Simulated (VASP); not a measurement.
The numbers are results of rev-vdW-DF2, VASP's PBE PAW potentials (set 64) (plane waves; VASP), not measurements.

A VASP calculation is set up with these files.

KPOINTS:
```
k-points along high-symmetry lines
10
Line-mode
Reciprocal
  0.000000   0.000000   0.000000 ! GAMMA
  0.000000   0.500000   0.000000 ! X

  0.000000   0.500000   0.000000 ! X
  0.500000   0.500000   0.000000 ! M

  0.500000   0.500000   0.000000 ! M
  0.000000   0.000000   0.000000 ! GAMMA

  0.000000   0.000000   0.000000 ! GAMMA
  0.000000   0.000000   0.500000 ! Z

  0.000000   0.000000   0.500000 ! Z
  0.000000   0.500000   0.500000 ! R

  0.000000   0.500000   0.500000 ! R
  0.500000   0.500000   0.500000 ! A

  0.500000   0.500000   0.500000 ! A
  0.000000   0.000000   0.500000 ! Z

  0.000000   0.500000   0.000000 ! X
  0.000000   0.500000   0.500000 ! R

  0.500000   0.500000   0.000000 ! M
  0.500000   0.500000   0.500000 ! A
```

**POSCAR**
```
ZnF2
1
    4.7449911061     0.0000000000     0.0000000000
    0.0000000000     4.7449911061     0.0000000000
    0.0000000000     0.0000000000     3.1678250656
Zn F
2 4
Direct
  0.0000000000   0.0000000000   0.0000000000
  0.5000000000   0.5000000000   0.5000000000
  0.3030216858   0.3030216858   0.0000000000
  0.8030216858   0.1969783142   0.5000000000
  0.1969783142   0.8030216858   0.5000000000
  0.6969783142   0.6969783142   0.0000000000
```

### INCAR
```
SYSTEM = ZnF2
PREC = Accurate
ENCUT = 520
EDIFF = 1E-7
NELM = 100
ALGO = Normal
LREAL = .FALSE.
LASPH = .TRUE.
ISMEAR = 0
SIGMA = 0.05
GGA = MK
PARAM1 = 0.1234568
PARAM2 = 0.7114
ZAB_VDW = -1.8867
LUSE_VDW = .TRUE.
AGGAC = 0.0
LMAXMIX = 4
LWAVE = .FALSE.
LCHARG = .FALSE.
LORBIT = 11
ICHARG = 11
```

POTCAR, in this order: Zn F (PBE.64 set). Program: vasp_std. Read from the step before: CHGCAR.

The resulting files:

File OUTCAR:
```
 ion  position               nearest neighbor table
   1  0.000  0.000  0.000-   3 2.03   6 2.03   5 2.06   4 2.06   4 2.06   5 2.06
   2  0.500  0.500  0.500-   4 2.03   5 2.03   3 2.06   6 2.06   3 2.06   6 2.06
   3  0.303  0.303  0.000-   1 2.03   2 2.06   2 2.06
   4  0.803  0.197  0.500-   2 2.03   1 2.06   1 2.06
   5  0.197  0.803  0.500-   2 2.03   1 2.06   1 2.06
   6  0.697  0.697  0.000-   1 2.03   2 2.06   2 2.06
  LATTYP: Found a simple tetragonal cell.
 ALAT       =     4.7449911061
 C/A-ratio  =     0.6676145423
 Subroutine PRICEL returns:
 Original cell was already a primitive cell.
 Subroutine GETGRP returns: Found 16 space group operations
The static configuration has the point symmetry D_2h.
 The point group associated with its full space group is D_4h.
The dynamic configuration has the point symmetry D_2h.
 Subroutine INISYM returns: Found 16 space group operations
   k-points           NKPTS =     90   k-points in BZ     NKDIM =     90   number of bands    NBANDS=     31
   number of dos      NEDOS =    301   number of ions     NIONS =      6
   total plane-waves  NPLWV =  31104
   dimension x,y,z NGX =    36 NGY =   36 NGZ =   24
   dimension x,y,z NGXF=    72 NGYF=   72 NGZF=   48
   ions per type =               2   4
   PREC   = accura    normal or accurate (medium, high low for compatibility)
   ISTART =      0    job   : 0-new  1-cont  2-samecut
...
```

**OSZICAR**
```
       N       E                     dE             d eps       ncg     rms          rms(c)
DAV:   1     0.596593593224E+03    0.59659E+03   -0.27700E+04  5619   0.229E+03
DAV:   2     0.536629710362E+02   -0.54293E+03   -0.52151E+03  6256   0.542E+02
DAV:   3    -0.987765078291E+01   -0.63541E+02   -0.62966E+02  6539   0.188E+02
DAV:   4    -0.112902620299E+02   -0.14126E+01   -0.14114E+01  6315   0.312E+01
DAV:   5    -0.113032550150E+02   -0.12993E-01   -0.12992E-01  6511   0.276E+00
DAV:   6    -0.113034637704E+02   -0.20876E-03   -0.20874E-03  6434   0.309E-01
DAV:   7    -0.113034685102E+02   -0.47397E-05   -0.47396E-05  6469   0.402E-02
DAV:   8    -0.113034686444E+02   -0.13421E-06   -0.13418E-06  6002   0.598E-03
DAV:   9    -0.113034686485E+02   -0.41346E-08   -0.41626E-08  4616   0.959E-04
   1 F= -.11303469E+02 E0= -.11303469E+02  d E =-.321381E-15
```

OUTCAR:
```
 val. band max:       -1.6338590308   @ k =   0.0000   0.0000   0.0000

 cond. band min:       1.7899083107   @ k =   0.0000   0.0000   0.0000



 k-point     1 :       0.0000    0.0000    0.0000
  band No.  band energies     occupation
      1     -23.1192      2.00000
      2     -22.3828      2.00000
      3     -22.3828      2.00000
      4     -22.3444      2.00000
      5      -7.5976      2.00000
      6      -6.7868      2.00000
      7      -6.0475      2.00000
      8      -6.0475      2.00000
      9      -5.9777      2.00000
     10      -4.8013      2.00000
     11      -4.8013      2.00000
     12      -4.6853      2.00000
     13      -4.6747      2.00000
     14      -4.6139      2.00000
     15      -4.5751      2.00000
     16      -4.5751      2.00000
     17      -4.5233      2.00000
     18      -4.1270      2.00000
     19      -3.5113      2.00000
     20      -3.2102      2.00000
     21      -3.0069      2.00000
     22      -3.0069      2.00000
     23      -2.6640      2.00000
     24      -1.9630      2.00000
     25      -1.9630      2.00000
     26      -1.6339      2.00000
     27       1.7899      0.00000
     28       7.4802      0.00000
     29       7.9616      0.00000
     30       7.9616      0.00000
     31      11.6996      0.00000

 k-point     2 :       0.0000    0.0556    0.0000
  band No.  band energies     occupation
      1     -23.1146      2.00000
      2     -22.3988      2.00000
      3     -22.3818      2.00000
      4     -22.3348      2.00000
      5      -7.5827      2.00000
      6      -6.7815      2.00000
      7      -6.0468      2.00000
      8      -6.0462      2.00000
      9      -5.9692      2.00000
     10      -4.8723      2.00000
     11      -4.8683      2.00000
     12      -4.7198      2.00000
     13      -4.6551      2.00000
     14      -4.5944      2.00000
     15      -4.5828      2.00000
     16      -4.5215      2.00000
     17      -4.4754      2.00000
     18      -4.1105      2.00000
...
```

The density is held fixed in this step, so its total energy and stress have no physical meaning.

The compound is ZnF2 in the rutile structure. It was relaxed first.
